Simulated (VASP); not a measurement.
Computed with PBEsol GGA, VASP's PBE PAW potentials (set 64) (plane waves; VASP).

A VASP calculation is set up with these files.

### INCAR
```
LCHARG  =  .FALSE.
SIGMA  =  0.05
LORBIT  =  11
GGA  =  PS   ! PBEsol
LWAVE  =  .TRUE.
SYSTEM  =  InP
LREAL  =  .FALSE.   ! projection in real space or not
NELM  =  100
ISIF  =  2
PREC  =  Accurate
ENCUT  =  400   ! plane-wave cut-off (eV)
EDIFF  =  1E-6   ! SCF stop (eV)
ALGO  =  Normal   ! blocked Davidson
LMAXMIX  =  4
ISMEAR  =  0
LASPH  =  .TRUE.
```

**KPOINTS_OPT**
```
k-points along high-symmetry lines
15
Line-mode
Reciprocal
  0.000000   0.000000   0.000000 ! GAMMA
  0.500000   0.500000   0.000000 ! S

  0.000000   0.000000   0.000000 ! GAMMA
  0.000000   0.000000   0.500000 ! Z

  0.000000   0.000000   0.000000 ! GAMMA
  0.500000   0.000000   0.000000 ! X

  0.000000   0.000000   0.000000 ! GAMMA
  0.000000   0.500000   0.000000 ! Y

  0.000000   0.000000   0.000000 ! GAMMA
  0.500000   0.000000   0.500000 ! U

  0.000000   0.000000   0.000000 ! GAMMA
  0.000000   0.500000   0.500000 ! T

  0.500000   0.500000   0.000000 ! S
  0.500000   0.500000   0.500000 ! R

  0.000000   0.000000   0.500000 ! Z
  0.500000   0.500000   0.500000 ! R
```

POSCAR:
```
InP
1
    5.7293525159     0.0000000000     0.0000000000
    0.0000000000     4.0851172694     0.0000000000
    0.0000000000     0.0000000000     4.2309216286
In P
2 2
Direct
  0.0033590020   0.0000000000   0.0000000000
  0.5033590020   0.5000000000   0.5000000000
  0.2466409980   0.0000000000   0.5000000000
  0.7466409980   0.5000000000   0.0000000000
```

File KPOINTS:
```
Automatic mesh
0
G
4 5 5
```

POTCAR, in this order: In_d P (PBE.64 set). Program: vasp_std.

The run wrote:

File OSZICAR:
```
       N       E                     dE             d eps       ncg     rms          rms(c)
DAV:   1     0.276605934772E+03    0.27661E+03   -0.14586E+04  1188   0.156E+03
DAV:   2     0.796439613354E+01   -0.26864E+03   -0.26402E+03  1236   0.390E+02
DAV:   3    -0.180907208549E+02   -0.26055E+02   -0.25679E+02  1476   0.142E+02
DAV:   4    -0.190365288273E+02   -0.94581E+00   -0.94447E+00  1414   0.294E+01
DAV:   5    -0.190905831831E+02   -0.54054E-01   -0.54048E-01  1902   0.585E+00    0.803E+00
DAV:   6    -0.183227029704E+02    0.76788E+00   -0.17014E+00  1614   0.200E+01    0.455E+00
DAV:   7    -0.182612152379E+02    0.61488E-01   -0.63363E-01  1896   0.567E+00    0.156E+00
DAV:   8    -0.182538665604E+02    0.73487E-02   -0.83755E-02  1778   0.366E+00    0.574E-01
DAV:   9    -0.182529943961E+02    0.87216E-03   -0.12913E-02  1674   0.189E+00    0.229E-01
DAV:  10    -0.182530188800E+02   -0.24484E-04   -0.10074E-03  1778   0.379E-01    0.130E-01
DAV:  11    -0.182530589715E+02   -0.40092E-04   -0.39257E-04  1830   0.190E-01    0.961E-02
DAV:  12    -0.182530580186E+02    0.95288E-06   -0.35293E-05  1332   0.405E-02    0.297E-02
DAV:  13    -0.182530597019E+02   -0.16832E-05   -0.62444E-06  1264   0.128E-02    0.663E-03
DAV:  14    -0.182530590410E+02    0.66090E-06   -0.27471E-06  1098   0.960E-03
   1 F= -.18253059E+02 E0= -.18253059E+02  d E =-.950491E-14
       N       E                     dE             ncg
       N       E                     dE             ncg
       N       E                     dE             ncg
       N       E                     dE             ncg
       N       E                     dE             ncg
```

OUTCAR:
```
------------------------ aborting loop because EDIFF is reached ----------------------------------------
  FORCE on cell =-STRESS in cart. coord.  units (eV):
  Direction    XX          YY          ZZ          XY          YZ          ZX
  --------------------------------------------------------------------------------------
  Total        1.3783702      1.8471198     -0.0021132      0.0000000      0.0000000      0.0000000
  in kB       22.3013634     29.8855043     -0.0341912      0.0000000      0.0000000      0.0000000
  external PRESSURE =      17.3842255 kB  Pullay stress =       0.0000000 kB
  volume of cell :       99.03
      direct lattice vectors                 reciprocal lattice vectors
     5.729352516  0.000000000  0.000000000     0.174539793  0.000000000  0.000000000
     0.000000000  4.085117269  0.000000000     0.000000000  0.244791014  0.000000000
     0.000000000  0.000000000  4.230921629     0.000000000  0.000000000  0.236355123
  FREE ENERGIE OF THE ION-ELECTRON SYSTEM (eV)
  ---------------------------------------------------
  free  energy   TOTEN  =       -18.2530590410 eV

  energy  without entropy=      -18.2530590410  energy(sigma->0) =      -18.25305904

 total charge

# of ion       s       p       d       tot
------------------------------------------
    1        0.830   0.792   9.903  11.525
    2        0.830   0.792   9.903  11.525
    3        1.026   1.489   0.000   2.515
    4        1.026   1.489   0.000   2.515
--------------------------------------------------
tot          3.712   4.562  19.806  28.080
```
(Selected blocks of OUTCAR.)

The compound is InP in the zinc blende structure. This cell is a bulk model of a (110) film, without vacuum. It is compressed by roughly 2 % along its first two axes, and almost free of stress along the third. Measured from the cubic crystal, the two in-plane strains aren't equal: the ratio of the first axis to the second is 1.4025, not √2.
